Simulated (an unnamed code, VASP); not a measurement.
**Cross-check of TeWSe between VASP and the unnamed code**

One calculation is typed for both programs; each brings its own data sets. How far apart do they land? The cell is taken from a series of runs on this material, whose earlier steps may have relaxed, scaled, displaced or heated it; both programs get it as it stands.

Main program and level: unnamed code; plane waves, with VASP 6.6.1 beside it; PBEsol.

## (1) The structure

The cell holds 3 atoms: 1 W, 1 Se and 1 Te. Its edges and angles: a = 3.280 Å, b = 3.356 Å, c = 30.400 Å, α = 90.0°, β = 90.0°, γ = 119.3°. Vacuum lies along c.

## (2) VASP: zone-centre phonons, PBEsol, pair 1

Second derivatives magnify differences that forces hide, and they need a tight electronic threshold.

Lines of VASP's logs that name or quote its potential files are left out.

The input, INCAR:

```
SYSTEM = TeWSe
PREC = Accurate
ENCUT = 600
EDIFF = 1E-08
NELM = 120
ISMEAR = 0
SIGMA = 0.01
LREAL = .FALSE.
ALGO = Normal
GGA = PS
NBANDS = 15
LASPH = .TRUE.
LORBIT = 11
LWAVE = .FALSE.
LCHARG = .FALSE.
ISIF = 2
IBRION = 8
GGA_COMPAT = .FALSE.
EFERMI = MIDGAP
NELMDL = -8
KPAR = 2
```

The input, POSCAR:

```
TeWSe
1.0
    3.2798901369      0.0000000000      0.0000000000
   -1.6399450684      2.9283177116      0.0000000000
    0.0000000000      0.0000000000     30.4000000000
W Se Te
1 1 1
Direct
    0.3348587891      0.6697175782      0.3306207634
    0.6658172134      0.3316344269      0.3844961260
    0.6659906641      0.3319813282      0.2684357421
```

The input, KPOINTS:

```
Automatic mesh
0
Gamma
9 9 1
0 0 0
```

Potentials, in the order of the species: W, Se and Te (PBE family, release 64).

Launch:

```bash
> mpirun -np 2 vasp_std
```

Numbers of over 12 decimals in the logs are rounded to 6 here.

Output:

```text
[banner, memory and clock lines left out]
running    2 mpi-ranks, on    1 nodes
 distrk:  each k-point on    1 cores,    2 groups
 distr:  one band on    1 cores,    1 groups

 POSCAR found type information on POSCAR W SeTe
 POSCAR found :  3 types and       3 ions
|                                                                             |
|               ----> ADVICE to this user running VASP <----                  |
|                                                                             |
|     You enforced a specific xc type in the INCAR file but a different       |
|     [... a line on the potential file left out ...]
|     I HOPE YOU KNOW WHAT YOU ARE DOING!                                     |
|                                                                             |

 LDA part: xc-table for (Slater+PW92), standard interpolation
 POSCAR, INCAR and KPOINTS ok, starting setup
 FFT: planning ... GRIDC
 FFT: planning ... GRID_SOFT
 FFT: planning ... GRID
 WAVECAR not read
 entering main loop
       N       E                     dE             d eps       ncg     rms          rms(c)
DAV:   1     0.131862123652E+03    0.13186E+03   -0.57962E+03   750   0.929E+02
DAV:   2    -0.679586591645E+01   -0.13866E+03   -0.12923E+03  1281   0.152E+02
DAV:   3    -0.226073445790E+02   -0.15811E+02   -0.15663E+02  1065   0.644E+01
DAV:   4    -0.229750518912E+02   -0.36771E+00   -0.36590E+00   961   0.128E+01
DAV:   5    -0.229850329169E+02   -0.99810E-02   -0.99790E-02  1162   0.193E+00
DAV:   6    -0.229851379470E+02   -0.10503E-03   -0.10503E-03   999   0.170E-01
DAV:   7    -0.229851416101E+02   -0.36631E-05   -0.36632E-05  1219   0.268E-02
DAV:   8    -0.229851416418E+02   -0.31609E-07   -0.31402E-07  1008   0.225E-03    0.223E+01
DAV:   9    -0.222920176268E+02    0.69312E+00   -0.16412E+00  1125   0.881E+00    0.976E+00
DAV:  10    -0.221612168970E+02    0.13080E+00   -0.10880E+00   918   0.705E+00    0.429E+00
DAV:  11    -0.220802417137E+02    0.80975E-01   -0.19584E-01   883   0.360E+00    0.844E-01
DAV:  12    -0.220794455340E+02    0.79618E-03   -0.34087E-02   988   0.113E+00    0.477E-01
DAV:  13    -0.220780901863E+02    0.13553E-02   -0.37041E-03   974   0.426E-01    0.184E-01
DAV:  14    -0.220777766931E+02    0.31349E-03   -0.12757E-03   974   0.234E-01    0.772E-02
[...]
DAV:  25    -0.220784673803E+02   -0.30875E-05   -0.45767E-08   912   0.687E-04    0.312E-04
DAV:  26    -0.220784686614E+02   -0.12811E-05   -0.15309E-08   898   0.371E-04    0.305E-04
DAV:  27    -0.220784699646E+02   -0.13033E-05   -0.29157E-08   858   0.611E-04    0.354E-04
DAV:  28    -0.220784700479E+02   -0.83307E-07   -0.50074E-10   844   0.275E-04    0.356E-04
DAV:  29    -0.220784700595E+02   -0.11563E-07    0.37408E-10   816   0.986E-05    0.173E-04
DAV:  30    -0.220784701388E+02   -0.79293E-07   -0.18641E-10   662   0.131E-04    0.524E-05
DAV:  31    -0.220784701557E+02   -0.16958E-07    0.54602E-10   767   0.735E-05    0.471E-05
DAV:  32    -0.220784701642E+02   -0.84542E-08    0.62532E-10   620   0.464E-05
   1 F= -.22078470E+02 E0= -.22078470E+02  d E =0.000000E+00
 Linear response reoptimize wavefunctions to high precision
DAV:   1    -0.220784701675E+02   -0.33319E-08    0.68728E-10   732   0.361E-05
DAV:   2    -0.220784701676E+02   -0.87311E-10    0.71269E-10   746   0.740E-06
 Linear response DOF=           9
 Linear response progress:
  Degree of freedom:   1/  9
       N       E                     dE             d eps       ncg     rms          rms(c)
RMM:   1    -0.117559937034E+00   -0.11756E+00   -0.10217E-01  2124   0.176E+00
RMM:   2    -0.113831279823E+00    0.37287E-02   -0.29681E-03  1878   0.318E-01    0.143E-01
RMM:   3    -0.113341635459E+00    0.48964E-03   -0.27735E-04  1937   0.866E-02    0.844E-02
RMM:   4    -0.113169965987E+00    0.17167E-03   -0.33145E-04  1896   0.105E-01    0.121E-02
RMM:   5    -0.113203984038E+00   -0.34018E-04   -0.44154E-06  2169   0.131E-02    0.419E-03
[...]
RMM:  13    -0.150244122838E+00    0.60487E-07   -0.65556E-08  1377   0.173E-04    0.280E-05
RMM:  14    -0.150244172298E+00   -0.49460E-07   -0.81643E-08  1479   0.112E-04    0.155E-05
RMM:  15    -0.150244179239E+00   -0.69414E-08   -0.75402E-08  1480   0.856E-05    0.908E-06
 first order change of Fermi-energy  -0.97379E+00
 force on displaced ion       1 direction 3 :   0.000   0.100 -26.876
 Linear response progress:
  Degree of freedom:   4/  9
       N       E                     dE             d eps       ncg     rms          rms(c)
RMM:   1    -0.713315795731E-01   -0.71332E-01    0.52374E-02  2930   0.149E+00
RMM:   2    -0.704209287692E-01    0.91065E-03   -0.21687E-03  1970   0.304E-01    0.982E-02
RMM:   3    -0.705085093137E-01   -0.87581E-04   -0.88815E-05  2067   0.490E-02    0.590E-02
RMM:   4    -0.706486103553E-01   -0.14010E-03   -0.31771E-05  2068   0.316E-02    0.664E-03
RMM:   5    -0.706155528741E-01    0.33057E-04   -0.11247E-06  2127   0.630E-03    0.213E-03
RMM:   6    -0.706048095681E-01    0.10743E-04   -0.86112E-08  2219   0.196E-03    0.584E-04
RMM:   7    -0.706079764988E-01   -0.31669E-05   -0.87592E-09  2111   0.721E-04    0.150E-04
RMM:   8    -0.706074417407E-01    0.53476E-06    0.11511E-08  2256   0.169E-04    0.331E-05
[...]
RMM:   2    -0.127663979771E+00    0.17300E-02   -0.29308E-03  1203   0.349E-01    0.263E-01
RMM:   3    -0.127510666824E+00    0.15331E-03   -0.45165E-04  1274   0.118E-01    0.215E-01
RMM:   4    -0.127569371876E+00   -0.58705E-04   -0.34382E-04  1237   0.787E-02    0.603E-02
RMM:   5    -0.127525518013E+00    0.43854E-04   -0.13198E-04  1217   0.591E-02    0.114E-02
RMM:   6    -0.127528046991E+00   -0.25290E-05   -0.60407E-06  1275   0.145E-02    0.273E-03
RMM:   7    -0.127529113967E+00   -0.10670E-05   -0.33118E-07  1320   0.282E-03    0.109E-03
RMM:   8    -0.127532045865E+00   -0.29319E-05   -0.20302E-08  1341   0.742E-04    0.694E-04
RMM:   9    -0.127537159918E+00   -0.51141E-05   -0.56349E-08  1262   0.922E-04    0.276E-04
RMM:  10    -0.127540397017E+00   -0.32371E-05   -0.26536E-08  1330   0.521E-04    0.224E-04
RMM:  11    -0.127544888927E+00   -0.44919E-05   -0.79658E-08  1389   0.714E-04    0.132E-04
RMM:  12    -0.127545310131E+00   -0.42120E-06    0.46977E-08  1410   0.209E-04    0.525E-05
RMM:  13    -0.127545795044E+00   -0.48491E-06   -0.13590E-08  1399   0.197E-04    0.333E-05
RMM:  14    -0.127545806685E+00   -0.11641E-07   -0.79192E-09  1460   0.204E-04    0.188E-05
RMM:  15    -0.127545892947E+00   -0.86262E-07    0.11264E-07  1460   0.841E-05    0.848E-06
RMM:  16    -0.127545910066E+00   -0.17119E-07   -0.46915E-08  1449   0.472E-05    0.703E-06
RMM:  17    -0.127545935213E+00   -0.25146E-07    0.65468E-10  1419   0.311E-05    0.278E-06
RMM:  18    -0.127545945281E+00   -0.10068E-07   -0.17420E-09  1325   0.144E-05    0.142E-06
RMM:  19    -0.127545947332E+00   -0.20509E-08   -0.47675E-09  1292   0.101E-05    0.909E-07
 first order change of Fermi-energy   0.45422E+00
 force on displaced ion       2 direction 3 :   0.000   0.402 -15.780
 Linear response progress:
  Degree of freedom:   7/  9
       N       E                     dE             d eps       ncg     rms          rms(c)
RMM:   1    -0.347081066458E-01   -0.34708E-01    0.68547E-03  2871   0.960E-01
RMM:   2    -0.341278121047E-01    0.58029E-03   -0.11817E-03  2032   0.236E-01    0.680E-02
RMM:   3    -0.341340148583E-01   -0.62028E-05   -0.57571E-05  2004   0.452E-02    0.404E-02
RMM:   4    -0.341412628874E-01   -0.72480E-05   -0.11702E-05  2080   0.198E-02    0.117E-02
RMM:   5    -0.341416866568E-01   -0.42377E-06   -0.13397E-06  2192   0.579E-03    0.266E-03
RMM:   6    -0.341308257058E-01    0.10861E-04   -0.25477E-07  2108   0.259E-03    0.489E-04
RMM:   7    -0.341309203483E-01   -0.94643E-07    0.20935E-08  2230   0.391E-04    0.425E-04
RMM:   8    -0.341308686159E-01    0.51732E-07    0.27688E-08  2250   0.139E-04    0.975E-05
RMM:   9    -0.341307881757E-01    0.80440E-07    0.10607E-08  2267   0.441E-05    0.336E-05
RMM:  10    -0.341307351911E-01    0.52985E-07   -0.78094E-09  2265   0.149E-05    0.154E-05
RMM:  11    -0.341307138260E-01    0.21365E-07   -0.31734E-09  2259   0.640E-06    0.462E-06
RMM:  12    -0.341307095824E-01    0.42436E-08   -0.50580E-09  2017   0.262E-06    0.142E-06
 first order change of Fermi-energy  -0.82979E-05
 force on displaced ion       3 direction 1 :  -7.406  -0.003  -0.000
 Linear response progress:
  Degree of freedom:   8/  9
       N       E                     dE             d eps       ncg     rms          rms(c)
RMM:   1    -0.357404928242E-01   -0.35740E-01    0.94100E-03  1717   0.972E-01
RMM:   2    -0.351314080087E-01    0.60908E-03   -0.12739E-03  1232   0.243E-01    0.697E-02
RMM:   3    -0.351394881974E-01   -0.80802E-05   -0.60829E-05  1222   0.475E-02    0.417E-02
RMM:   4    -0.351504984600E-01   -0.11010E-04   -0.11365E-05  1279   0.209E-02    0.118E-02
RMM:   5    -0.351517020605E-01   -0.12036E-05   -0.14655E-06  1338   0.672E-03    0.336E-03
RMM:   6    -0.351462910942E-01    0.54110E-05   -0.17216E-07  1297   0.285E-03    0.170E-03
RMM:   7    -0.351401029580E-01    0.61881E-05   -0.11023E-07  1290   0.139E-03    0.419E-04
RMM:   8    -0.351400744152E-01    0.28543E-07   -0.86575E-09  1384   0.242E-04    0.290E-04
RMM:   9    -0.351400360368E-01    0.38378E-07    0.88445E-10  1343   0.986E-05    0.573E-05
RMM:  10    -0.351399436533E-01    0.92383E-07   -0.27728E-11  1395   0.240E-05    0.186E-05
RMM:  11    -0.351399084862E-01    0.35167E-07   -0.76549E-09  1342   0.939E-06    0.645E-06
RMM:  12    -0.351398970349E-01    0.11451E-07   -0.81096E-09  1316   0.508E-06    0.158E-06
RMM:  13    -0.351399005114E-01   -0.34765E-08   -0.68375E-09  1178   0.414E-06    0.125E-06
 first order change of Fermi-energy   0.34832E+00
 force on displaced ion       3 direction 2 :  -0.000  -7.263  -0.300
 Linear response progress:
  Degree of freedom:   9/  9
       N       E                     dE             d eps       ncg     rms          rms(c)
RMM:   1    -0.932606985674E-01   -0.93261E-01    0.53160E-02  1801   0.113E+00
RMM:   2    -0.924285670687E-01    0.83213E-03   -0.23000E-03  1213   0.301E-01    0.228E-01
RMM:   3    -0.922552445160E-01    0.17332E-03   -0.52544E-04  1253   0.129E-01    0.195E-01
RMM:   4    -0.922514127763E-01    0.38317E-05   -0.24321E-04  1267   0.680E-02    0.813E-02
RMM:   5    -0.922473153218E-01    0.40975E-05   -0.73456E-05  1236   0.490E-02    0.134E-02
RMM:   6    -0.922460529022E-01    0.12624E-05   -0.29074E-06  1322   0.107E-02    0.742E-03
RMM:   7    -0.922459186117E-01    0.13429E-06   -0.93566E-07  1270   0.600E-03    0.293E-03
RMM:   8    -0.922484075798E-01   -0.24890E-05    0.26102E-08  1348   0.123E-03    0.194E-03
RMM:   9    -0.922522102733E-01   -0.38027E-05   -0.13266E-08  1289   0.122E-03    0.690E-04
RMM:  10    -0.922559133781E-01   -0.37031E-05   -0.32657E-08  1338   0.643E-04    0.252E-04
RMM:  11    -0.922591381149E-01   -0.32247E-05   -0.39906E-08  1426   0.623E-04    0.116E-04
RMM:  12    -0.922612222847E-01   -0.20842E-05    0.23533E-08  1438   0.467E-04    0.124E-04
RMM:  13    -0.922618786443E-01   -0.65636E-06   -0.19811E-07  1492   0.376E-04    0.586E-05
RMM:  14    -0.922618879047E-01   -0.92605E-08   -0.32699E-07  1481   0.158E-04    0.310E-05
RMM:  15    -0.922619222826E-01   -0.34378E-07   -0.15176E-07  1485   0.106E-04    0.169E-05
RMM:  16    -0.922619108086E-01    0.11474E-07   -0.98675E-08  1460   0.636E-05    0.808E-06
RMM:  17    -0.922619426203E-01   -0.31812E-07   -0.41773E-08  1432   0.377E-05    0.841E-06
RMM:  18    -0.922619500646E-01   -0.74443E-08   -0.82815E-09  1364   0.164E-05    0.370E-06
 first order change of Fermi-energy   0.51929E+00
 force on displaced ion       3 direction 3 :  -0.000  -0.305 -14.110
 Linear response finished
```

Hardware: 2 MPI ranks of Intel Xeon 6975P-C (Granite Rapids), shared host.

From OUTCAR (step 2):

```text
ion  position               nearest neighbor table
   1  0.335  0.670  0.331-   2 2.52   2 2.52   2 2.54   3 2.69   3 2.69   3 2.71
   2  0.666  0.332  0.384-   1 2.52   1 2.52   1 2.54
   3  0.666  0.332  0.268-   1 2.69   1 2.69   1 2.71

  LATTYP: Found a base centered orthorhombic cell.
 ALAT       =     3.2798901369
 B/A-ratio  =     1.7856193893
 C/A-ratio  =     9.2686031334

 Subroutine GETGRP returns: Found  2 space group operations
 (whereof  2 operations were pure point group operations)

The static configuration has the point symmetry C_1h.

 Found     25 irreducible k-points:

   k-points           NKPTS =     25   k-points in BZ     NKDIM =     25   number of bands    NBANDS=     15

   dimension x,y,z NGX =    28 NGY =   28 NGZ =  250
   dimension x,y,z NGXF=    56 NGYF=   56 NGZF=  500

   ENCUT  =  600.0 eV  44.10 Ry    6.64 a.u.   6.55  6.70 60.72*2*pi/ulx,y,z

   NELECT =      18.0000    total number of electrons

 k-points in reciprocal lattice and weights: Automatic mesh
   0.00000000  0.00000000  0.00000000       0.012
   0.11111111 -0.00000000  0.00000000       0.049
   0.22222222  0.00000000  0.00000000       0.049
   0.33333333  0.00000000  0.00000000       0.049
   0.44444444  0.00000000  0.00000000       0.049
   0.00000000  0.11111111  0.00000000       0.025
   0.11111111  0.11111111  0.00000000       0.049
   0.22222222  0.11111111  0.00000000       0.049
   0.33333333  0.11111111  0.00000000       0.049
[...]
0.00000000  0.44444444  0.00000000       0.025
   0.11111111  0.44444444  0.00000000       0.025

 average (electrostatic) potential at core
       1 -47.5319       2 -60.3288       3 -96.3822

  Total        2.2382474      0.1859845     -0.1114788      0.0000000     -0.0011239     -0.0000000
  in kB       12.2819574      1.0205549     -0.6117188      0.0000000     -0.0061674     -0.0000000
  external PRESSURE =       4.2302645 kB  Pullay stress =       0.0000000 kB

  energy-cutoff  :      600.00
  volume of cell :      291.98
      direct lattice vectors                 reciprocal lattice vectors
     3.279890137  0.000000000  0.000000000     0.304888261  0.170746500  0.000000000
    -1.639945068  2.928317712  0.000000000     0.000000000  0.341493000  0.000000000
     0.000000000  0.000000000 30.400000000     0.000000000  0.000000000  0.032894737

 POSITION                                       TOTAL-FORCE (eV/Angst)
 -----------------------------------------------------------------------------------
      0.00000      1.96115     10.05087        -0.000000     -0.000492     -0.013108
      1.63995      0.97113     11.68868        -0.000000     -0.000113     -0.022925
      1.63995      0.97215      8.16045         0.000000      0.000605      0.036033
 -----------------------------------------------------------------------------------
    total drift:                                0.000000      0.000134     -0.000312

 Eigenvectors and eigenvalues of the dynamical matrix
 ----------------------------------------------------

   1 f  =    8.618849 THz    54.153828 2PiTHz  287.493868 cm-1    35.644681 meV
             X         Y         Z           dx          dy          dz
      0.000000  1.961146 10.050871     0.000000    0.024069   -0.657102
      1.639945  0.971131 11.688682    -0.000000   -0.041609    0.718211
      1.639945  0.972147  8.160447    -0.000000    0.003812    0.223753

   2 f  =    6.907450 THz    43.400789 2PiTHz  230.407733 cm-1    28.566905 meV
             X         Y         Z           dx          dy          dz
      0.000000  1.961146 10.050871     0.675487    0.000000    0.000000
      1.639945  0.971131 11.688682    -0.685531   -0.000000    0.000000
      1.639945  0.972147  8.160447    -0.271597   -0.000000   -0.000000

   3 f  =    6.797981 THz    42.712973 2PiTHz  226.756234 cm-1    28.114177 meV
             X         Y         Z           dx          dy          dz
      0.000000  1.961146 10.050871    -0.000000    0.673774    0.057162
      1.639945  0.971131 11.688682     0.000000   -0.678271    0.017531
      1.639945  0.972147  8.160447     0.000000   -0.274998   -0.082326

   4 f  =    6.109299 THz    38.385861 2PiTHz  203.784295 cm-1    25.266021 meV
             X         Y         Z           dx          dy          dz
      0.000000  1.961146 10.050871     0.000000   -0.056121    0.305960
      1.639945  0.971131 11.688682    -0.000000    0.075859    0.530646
      1.639945  0.972147  8.160447    -0.000000    0.007753   -0.784754

   5 f  =    4.218265 THz    26.504138 2PiTHz  140.706163 cm-1    17.445333 meV
             X         Y         Z           dx          dy          dz
      0.000000  1.961146 10.050871    -0.269738   -0.000000    0.000000
      1.639945  0.971131 11.688682    -0.572529   -0.000000   -0.000000
      1.639945  0.972147  8.160447     0.774243    0.000000   -0.000000

   6 f  =    4.174643 THz    26.230058 2PiTHz  139.251116 cm-1    17.264930 meV
             X         Y         Z           dx          dy          dz
      0.000000  1.961146 10.050871    -0.000000    0.267343   -0.020602
      1.639945  0.971131 11.688682    -0.000000    0.574560    0.002573
      1.639945  0.972147  8.160447     0.000000   -0.772963    0.022493

   7 f/i=    0.000286 THz     0.001799 2PiTHz    0.009551 cm-1     0.001184 meV
             X         Y         Z           dx          dy          dz
      0.000000  1.961146 10.050871     0.686265   -0.000000    0.000000
      1.639945  0.971131 11.688682     0.449731   -0.000000    0.000000
      1.639945  0.972147  8.160447     0.571649   -0.000000    0.000000

   8 f/i=    0.000479 THz     0.003012 2PiTHz    0.015993 cm-1     0.001983 meV
             X         Y         Z           dx          dy          dz
      0.000000  1.961146 10.050871     0.000000    0.350465   -0.589986
      1.639945  0.971131 11.688682     0.000000    0.229663   -0.386665
      1.639945  0.972147  8.160447     0.000000    0.292065   -0.491462

   9 f/i=    0.000966 THz     0.006070 2PiTHz    0.032224 cm-1     0.003995 meV
             X         Y         Z           dx          dy          dz
      0.000000  1.961146 10.050871     0.000000    0.589917    0.350472
      1.639945  0.971131 11.688682     0.000000    0.386778    0.229704
      1.639945  0.972147  8.160447     0.000000    0.491456    0.292023

 ELASTIC MODULI CONTR FROM IONIC RELAXATION (kBar)
 Direction    XX          YY          ZZ          XY          YZ          ZX
 --------------------------------------------------------------------------------
 XX         -99.2296    -73.7603   -217.4828     -0.0000      5.8332      0.0000
 YY         -73.7603   -104.9732   -226.8711     -0.0000     -4.7588     -0.0000
 ZZ        -217.4828   -226.8711   -561.4866     -0.0000     -0.1565     -0.0000
 XY          -0.0000     -0.0000     -0.0000    -13.5000     -0.0000      8.9225
 YZ           5.8332     -4.7588     -0.1565     -0.0000   -258.3866     -0.0000
 ZX           0.0000     -0.0000     -0.0000      8.9225     -0.0000   -233.4729
 --------------------------------------------------------------------------------
```

(Continued in part 2 of 3.)

[Lines on the potential files, build, host, timing and source positions are cut from VASP's logs without a mark.]

[Logs are printed without paths, hosts, clocks, repeated set-up lines and the standing remarks that a program may print on its own settings, such as how far it seeks lower states.]

[Hosts, paths, dates, database ids (printed as entryN), source tags and the programs' standing remarks are cut or masked in the printed files.]

[VASP runs that did not converge can be left out without a line of their own.]
